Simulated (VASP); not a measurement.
All values below come from HSE06 screened hybrid, VASP's PBE PAW potentials (set 64) (plane waves; VASP).

VASP input:

POSCAR:
```
C31OSi31
1
    8.7583314357     0.0000000000     0.0000000000
    0.0000000000     8.7583314357     0.0000000000
    0.0000000000     0.0000000000     8.7583314357
Si C O
31 31 1
Direct
  0.4973978930   0.9990215350   0.9987736010
  0.7492235795   0.2501741916   0.9989828604
  0.7492367285   0.9993137087   0.2499056369
  0.9992252265   0.9991447020   0.9988864917
  0.2492868683   0.2470519628   0.9988348255
  0.5004758737   0.4988454951   0.9990456695
  0.7506358300   0.7495267105   0.0002468985
  0.2493215111   0.9990507173   0.2468382187
  0.7543595690   0.5040947225   0.2492440642
  0.5004982496   0.9993008011   0.4985934413
  0.7543567961   0.2494346170   0.5039111146
  0.7506562254   0.0004249741   0.7493184307
  0.9998369089   0.5003261938   0.0002314176
  0.2494397911   0.7489627507   0.9988975544
  0.0008387010   0.2499466145   0.2497068288
  0.2495556808   0.4989880229   0.2499252731
  0.5001747758   0.7505995640   0.2497093627
  0.9998766584   0.0004690740   0.5001402804
  0.2495698314   0.2502397297   0.4986102713
  0.4997506736   0.5041434256   0.5039235395
  0.7504965820   0.7512286708   0.4999611857
  0.2494719707   0.9991820041   0.7486650865
  0.5001628249   0.2499331749   0.7503559821
  0.7504755114   0.5002208305   0.7509744731
  0.0001297841   0.7499057372   0.2492603536
  0.0014628588   0.5002313681   0.4999970378
  0.2506854263   0.7496027816   0.5001555925
  0.0001859854   0.2494880956   0.7496382498
  0.2507086697   0.5003644104   0.7493773793
  0.4997790562   0.7499190543   0.7496627348
  0.0001252372   0.7499144577   0.7496943676
  0.6392442484   0.1094002526   0.1091286128
  0.8720784715   0.3745505786   0.1279889114
  0.8721045136   0.1282218506   0.3743331847
  0.1238301824   0.1240302188   0.1238142742
  0.3596828984   0.3888751388   0.1092528596
  0.6247671985   0.6218144704   0.1279895190
  0.8756780166   0.8735645504   0.1250384107
  0.3597408428   0.1095291888   0.3886024062
  0.8753192254   0.6250432725   0.3761875289
  0.6247753117   0.1281722995   0.6216346401
  0.8753189715   0.3764328822   0.6248263730
  0.8756826464   0.1252915333   0.8732912152
  0.1238632348   0.6253818267   0.1250692172
  0.3743400457   0.8735703392   0.1237794434
  0.1252900224   0.3754030762   0.3750615867
  0.3784383481   0.6218473551   0.3743429093
  0.6256561948   0.8750152456   0.3750402836
  0.1239158794   0.1253606325   0.6250895148
  0.3784619023   0.3745839920   0.6216072105
  0.6267172312   0.6250818720   0.6248084319
  0.8752071006   0.8754673029   0.6246210330
  0.3743273846   0.1240317964   0.8733378746
  0.6256070978   0.3753351425   0.8747353680
  0.8751925882   0.6248730179   0.8752525947
  0.1243662558   0.8740731302   0.3750691492
  0.1257360014   0.6249081671   0.6246877987
  0.3756101274   0.8736084167   0.6251097027
  0.1243751690   0.3753092059   0.8738409515
  0.3756232814   0.6253732770   0.8733754345
  0.6256623339   0.8740265217   0.8738231580
  0.1248346648   0.8745257073   0.8742376011
  0.6440323309   0.3938136405   0.3936245768
```

KPOINTS:
```
Automatic mesh
0
Gamma
1 1 1
0 0 0
```

INCAR:
```
SYSTEM = C31OSi31
PREC = Normal; ENCUT = 400; LREAL = Auto
LASPH = .True.; ISYM = 0; NELECT = 253.0
EDIFF = 1E-5; NELM = 50; NELMIN = 4
ALGO = Normal
ISMEAR = 0; SIGMA = 0.05
GGA = PE; LHFCALC = .True.; AEXX = 0.25
HFSCREEN = 0.2; PRECFOCK = Fast
ISPIN = 2; MAGMOM = 63*0.0476; NUPDOWN = 3
ISIF = 0
LWAVE = .False.; LCHARG = .False.; LORBIT = 10
```

POTCAR, in this order: Si C O (PBE.64 set). Program: vasp_gam. Read from the step before: WAVECAR.

Output

OUTCAR:
```
 ion  position               nearest neighbor table
   1  0.497  0.999  0.999-  32 1.85  45 1.89  53 1.89  61 1.91   8 3.07   5 3.07  14 3.08  22 3.08
                            30 3.09  23 3.09  17 3.09  12 3.11   7 3.11   3 3.11   2 3.11
   2  0.749  0.250  0.999-  32 1.84  54 1.89  33 1.90  43 1.91   6 3.08  23 3.08  24 3.08  12 3.09
                            28 3.10  13 3.10   4 3.10   3 3.11  15 3.11   1 3.11   9 3.12
   3  0.749  0.999  0.250-  32 1.84  48 1.89  34 1.90  38 1.91  10 3.08  17 3.08  21 3.09   7 3.09
                            25 3.10  18 3.10   4 3.10   2 3.11  15 3.11   1 3.11  11 3.12
   4  0.999  0.999  0.999-  35 1.89  62 1.90  38 1.90  43 1.90   5 3.08   8 3.08  12 3.09   7 3.09
                            31 3.09  28 3.09  25 3.09  14 3.10  22 3.10   3 3.10   2 3.10  15 3.11
   5  0.249  0.247  0.999-  36 1.85  35 1.89  53 1.89  59 1.91   8 3.07   1 3.07   4 3.08  22 3.08
                            28 3.09  15 3.09  23 3.09  13 3.11  29 3.11   6 3.12  16 3.12
   6  0.500  0.499  0.999-  36 1.84  54 1.89  37 1.90  60 1.91   2 3.08  23 3.08  24 3.08  29 3.09
                            30 3.10   7 3.10  14 3.10  16 3.11  17 3.11   5 3.12   9 3.12
   7  0.751  0.750  0.000-  38 1.89  55 1.89  61 1.90  37 1.93   9 3.06   4 3.09  13 3.09  25 3.09
                            24 3.09   3 3.09  17 3.10  31 3.10   6 3.10  30 3.11  12 3.11   1 3.11
   8  0.249  0.999  0.247-  39 1.85  35 1.89  45 1.89  56 1.91   5 3.07   1 3.07  14 3.08   4 3.08
                            25 3.09  17 3.09  15 3.09  18 3.11  27 3.11  10 3.11  19 3.11
   9  0.754  0.504  0.249-  63 1.86  33 1.86  37 1.87  40 1.87  25 3.04   7 3.06  13 3.06  21 3.08
                            26 3.08  15 3.10  17 3.10   6 3.12   2 3.12
  10  0.500  0.999  0.499-  39 1.84  48 1.89  41 1.90  58 1.91   3 3.08  17 3.08  21 3.08  27 3.09
                            30 3.10  12 3.10  22 3.10  19 3.11  23 3.11   8 3.11  11 3.12
  11  0.754  0.249  0.504-  63 1.86  34 1.87  41 1.87  42 1.87  28 3.04  12 3.06  18 3.06  24 3.08
                            26 3.08  23 3.10  15 3.10  10 3.12   3 3.12
  12  0.751  0.000  0.749-  43 1.89  52 1.89  61 1.90  41 1.93  11 3.06   4 3.09  18 3.09  21 3.09
                            28 3.09   2 3.09  31 3.10  23 3.10  10 3.10  30 3.11   7 3.11   1 3.11
...
```

### OSZICAR
```
       N       E                     dE             d eps       ncg     rms          rms(c)
DAV:   1    -0.551886845566E+03   -0.55189E+03   -0.10252E+01   640   0.786E+00    0.145E+01
DAV:   2    -0.552008455042E+03   -0.12161E+00   -0.47379E-01   728   0.151E+00    0.107E+01
DAV:   3    -0.551996409665E+03    0.12045E-01   -0.60174E-02   784   0.603E-01    0.630E+00
DAV:   4    -0.551991357043E+03    0.50526E-02   -0.15633E-02   784   0.292E-01    0.363E+00
DAV:   5    -0.551988741798E+03    0.26152E-02   -0.13674E-03   704   0.971E-02    0.210E+00
DAV:   6    -0.551987767308E+03    0.97449E-03   -0.90064E-04   712   0.783E-02    0.119E+00
DAV:   7    -0.551987482990E+03    0.28432E-03   -0.26970E-04   704   0.403E-02    0.690E-01
DAV:   8    -0.551987380755E+03    0.10223E-03   -0.69802E-05   720   0.243E-02    0.395E-01
DAV:   9    -0.551987354513E+03    0.26242E-04   -0.52225E-05   696   0.180E-02    0.221E-01
DAV:  10    -0.551987348566E+03    0.59474E-05   -0.88927E-06   456   0.806E-03
   1 F= -.55198735E+03 E0= -.55198735E+03  d E =-.122744E-14  mag=     3.0000
```

File OUTCAR:
```
------------------------ aborting loop because EDIFF is reached ----------------------------------------
  volume of cell :      671.84
      direct lattice vectors                 reciprocal lattice vectors
     8.758331436  0.000000000  0.000000000     0.114176999  0.000000000  0.000000000
     0.000000000  8.758331436  0.000000000     0.000000000  0.114176999  0.000000000
     0.000000000  0.000000000  8.758331436     0.000000000  0.000000000  0.114176999
  FREE ENERGIE OF THE ION-ELECTRON SYSTEM (eV)
  ---------------------------------------------------
  free  energy   TOTEN  =      -551.9873485657 eV

  energy  without entropy=     -551.9873485657  energy(sigma->0) =     -551.98734857

  exchange ACFDT corr.  =         0.00000000  see jH, gK, PRB 81, 115126

 total charge

# of ion       s       p       d       tot
------------------------------------------
    1        0.710   0.986   0.000   1.696
    2        0.710   0.988   0.000   1.698
    3        0.710   0.988   0.000   1.698
    4        0.707   0.972   0.000   1.679
    5        0.710   0.986   0.000   1.696
    6        0.710   0.988   0.000   1.698
    7        0.707   0.963   0.000   1.670
    8        0.710   0.986   0.000   1.696
    9        0.711   0.920   0.000   1.631
   10        0.710   0.988   0.000   1.698
   11        0.711   0.920   0.000   1.631
   12        0.707   0.963   0.000   1.670
   13        0.707   0.963   0.000   1.670
   14        0.707   0.972   0.000   1.679
   15        0.707   0.973   0.000   1.680
   16        0.710   0.988   0.000   1.698
   17        0.707   0.973   0.000   1.680
   18        0.707   0.963   0.000   1.670
   19        0.710   0.988   0.000   1.698
   20        0.711   0.920   0.000   1.631
   21        0.708   0.976   0.000   1.684
   22        0.707   0.972   0.000   1.679
   23        0.707   0.973   0.000   1.680
   24        0.708   0.976   0.000   1.684
   25        0.710   0.982   0.000   1.692
   26        0.708   0.976   0.000   1.684
   27        0.707   0.963   0.000   1.670
   28        0.710   0.982   0.000   1.692
   29        0.707   0.963   0.000   1.670
   30        0.710   0.982   0.000   1.692
   31        0.706   0.972   0.000   1.678
   32        0.870   1.618   0.000   2.488
   33        0.832   1.705   0.000   2.537
   34        0.832   1.705   0.000   2.537
   35        0.832   1.716   0.000   2.548
   36        0.870   1.618   0.000   2.487
   37        0.832   1.705   0.000   2.537
   38        0.835   1.708   0.000   2.543
   39        0.870   1.618   0.000   2.487
   40        0.835   1.718   0.000   2.553
   41        0.832   1.705   0.000   2.537
   42        0.835   1.717   0.000   2.552
   43        0.835   1.708   0.000   2.543
   44        0.835   1.708   0.000   2.543
   45        0.832   1.716   0.000   2.548
   46        0.833   1.719   0.000   2.551
   47        0.832   1.705   0.000   2.537
   48        0.833   1.719   0.000   2.551
   49        0.835   1.708   0.000   2.543
   50        0.832   1.705   0.000   2.537
   51        0.835   1.718   0.000   2.553
   52        0.832   1.715   0.000   2.547
   53        0.832   1.716   0.000   2.548
   54        0.833   1.719   0.000   2.552
   55        0.832   1.714   0.000   2.546
   56        0.834   1.696   0.000   2.530
   57        0.832   1.714   0.000   2.546
   58        0.835   1.708   0.000   2.543
   59        0.834   1.696   0.000   2.530
   60        0.835   1.708   0.000   2.543
   61        0.834   1.696   0.000   2.530
   62        0.831   1.714   0.000   2.545
   63        1.577   3.580   0.000   5.157
--------------------------------------------------
tot         49.483  86.418   0.000 135.901

 magnetization (x)

# of ion       s       p       d       tot
------------------------------------------
    1       -0.004  -0.008   0.000  -0.012
    2       -0.004  -0.008   0.000  -0.012
    3       -0.004  -0.008   0.000  -0.012
    4       -0.000  -0.001   0.000  -0.001
    5       -0.004  -0.008   0.000  -0.012
    6       -0.004  -0.008   0.000  -0.012
    7       -0.000  -0.001   0.000  -0.001
    8       -0.004  -0.008   0.000  -0.012
    9        0.000   0.000   0.000   0.000
   10       -0.004  -0.008   0.000  -0.012
   11        0.000   0.000   0.000   0.000
   12       -0.000  -0.001   0.000  -0.001
   13       -0.000  -0.001   0.000  -0.001
   14       -0.000  -0.001   0.000  -0.001
   15       -0.000  -0.000   0.000  -0.000
   16       -0.004  -0.008   0.000  -0.012
   17       -0.000  -0.000   0.000  -0.000
   18       -0.000  -0.001   0.000  -0.001
   19       -0.004  -0.008   0.000  -0.012
   20        0.000   0.000   0.000   0.000
   21       -0.000   0.000   0.000   0.000
   22       -0.000  -0.001   0.000  -0.001
...
```
(Selected blocks of OUTCAR.)

The cell is charged, with a uniform compensating background. The supercell is sampled at Γ alone, which is coarse: total energies, pressure and levels can be off, energies of defects by several tenths of an eV.

The cell is a supercell with a defect, built from SiC (zinc blende): O_C-vac_Si, charge +1. The spin is held at three unpaired electrons (NUPDOWN = 3), the high-spin quartet; the doublet, with one unpaired electron, was not tried in this run and may lie lower. The cell's shape comes from a PBE relaxation.
